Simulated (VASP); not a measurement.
Method: PBE GGA, VASP's PBE PAW potentials (set 64) (plane waves; VASP 6.6.1).

VASP ran on this input.

File POSCAR:
```
EuO
1.0
  0.0000000000   2.4888842370   2.4888842370
  2.4888842370   0.0000000000   2.4888842370
  2.4888842370   2.4888842370   0.0000000000
Eu O
1 1
Cartesian
  0.0000000000   0.0000000000   0.0000000000
  2.4888842370   2.4888842370   2.4888842370
```

KPOINTS:
```
Automatic
0
gamma
 10 10 10
0 0 0
```

INCAR:
```
SYSTEM = EuO
PREC = Accurate
ENCUT = 520
EDIFF = 1E-7
NELM = 100
ALGO = Normal
LREAL = .FALSE.
LASPH = .TRUE.
ISMEAR = -5
GGA = PE
LMAXMIX = 6
LWAVE = .FALSE.
LCHARG = .TRUE.
LORBIT = 11
NEDOS = 601
ISIF = 2
```

POTCAR, in this order: Eu_2 O (PBE.64 set). Program: vasp_std.

What VASP printed:

### OUTCAR
```
 ion  position               nearest neighbor table
   1  0.000  0.000  0.000-   2 2.49   2 2.49   2 2.49   2 2.49   2 2.49   2 2.49
   2  0.500  0.500  0.500-   1 2.49   1 2.49   1 2.49   1 2.49   1 2.49   1 2.49
  LATTYP: Found a face centered cubic cell.
 ALAT       =     4.9777684740
 Subroutine PRICEL returns:
 Original cell was already a primitive cell.
 Subroutine GETGRP returns: Found 48 space group operations
The static configuration has the point symmetry O_h .
The dynamic configuration has the point symmetry O_h .
 Subroutine INISYM returns: Found 48 space group operations
 Subroutine IBZKPT returns following result:
 Found     47 irreducible k-points:

 Following reciprocal coordinates:
            Coordinates               Weight
  0.000000  0.000000  0.000000      1.000000
  0.100000  0.000000  0.000000      8.000000
  0.200000  0.000000  0.000000      8.000000
  0.300000  0.000000  0.000000      8.000000
  0.400000  0.000000  0.000000      8.000000
  0.500000  0.000000  0.000000      4.000000
  0.100000  0.100000  0.000000      6.000000
  0.200000  0.100000  0.000000     24.000000
  0.300000  0.100000  0.000000     24.000000
...
```

File OSZICAR:
```
       N       E                     dE             d eps       ncg     rms          rms(c)
DAV:   1     0.939375323751E+02    0.93938E+02   -0.62557E+03  1082   0.121E+03
DAV:   2    -0.650969104393E+01   -0.10045E+03   -0.94747E+02  1555   0.325E+02
DAV:   3    -0.150276253236E+02   -0.85179E+01   -0.84090E+01  1629   0.976E+01
DAV:   4    -0.151497662407E+02   -0.12214E+00   -0.12187E+00  1658   0.101E+01
DAV:   5    -0.151507542202E+02   -0.98798E-03   -0.98778E-03  1463   0.725E-01    0.165E+01
DAV:   6    -0.133044393449E+02    0.18463E+01   -0.13059E+01  1648   0.300E+01    0.167E+01
DAV:   7    -0.132107633066E+02    0.93676E-01   -0.54209E-01  1601   0.706E+00    0.996E+00
DAV:   8    -0.132212526919E+02   -0.10489E-01   -0.77648E-02  1600   0.378E+00    0.498E-01
DAV:   9    -0.132211767057E+02    0.75986E-04   -0.23887E-03  1330   0.476E-01    0.127E-01
DAV:  10    -0.132215776721E+02   -0.40097E-03   -0.64428E-04  1542   0.292E-01    0.868E-02
DAV:  11    -0.132215842652E+02   -0.65930E-05   -0.37722E-05  1630   0.766E-02    0.355E-02
DAV:  12    -0.132215882346E+02   -0.39695E-05   -0.60702E-06  1166   0.227E-02    0.139E-03
DAV:  13    -0.132215883683E+02   -0.13368E-06   -0.13073E-07  1265   0.377E-03    0.946E-04
DAV:  14    -0.132215884340E+02   -0.65685E-07   -0.30238E-08   728   0.264E-03
   1 F= -.13221588E+02 E0= -.13221588E+02  d E =0.000000E+00
```

**OUTCAR**
```
------------------------ aborting loop because EDIFF is reached ----------------------------------------
  FORCE on cell =-STRESS in cart. coord.  units (eV):
  Direction    XX          YY          ZZ          XY          YZ          ZX
  --------------------------------------------------------------------------------------
  Total        0.0219655      0.0219655      0.0219655      0.0000000      0.0000000      0.0000000
  in kB        1.1413229      1.1413229      1.1413229      0.0000000      0.0000000      0.0000000
  external PRESSURE =       1.1413229 kB  Pullay stress =       0.0000000 kB
  volume of cell :       30.84
      direct lattice vectors                 reciprocal lattice vectors
     0.000000000  2.488884237  2.488884237    -0.200893233  0.200893233  0.200893233
     2.488884237  0.000000000  2.488884237     0.200893233 -0.200893233  0.200893233
     2.488884237  2.488884237  0.000000000     0.200893233  0.200893233 -0.200893233
  FREE ENERGIE OF THE ION-ELECTRON SYSTEM (eV)
  ---------------------------------------------------
  free  energy   TOTEN  =       -13.2215884340 eV

  energy  without entropy=      -13.2215884340  energy(sigma->0) =      -13.22158843

 total charge

# of ion       s       p       d       tot
------------------------------------------
    1        0.333   6.896   0.949   8.179
    2        1.557   3.445   0.000   5.001
--------------------------------------------------
tot          1.889  10.341   0.949  13.180
```
(Selected blocks of OUTCAR.)

The 4f electrons are frozen in the core of the lanthanide potential, so 4f levels, which can set the real gap, and their magnetism are missing.

The compound is EuO in the rock salt structure. It was relaxed first, which changed the volume by -9 %.
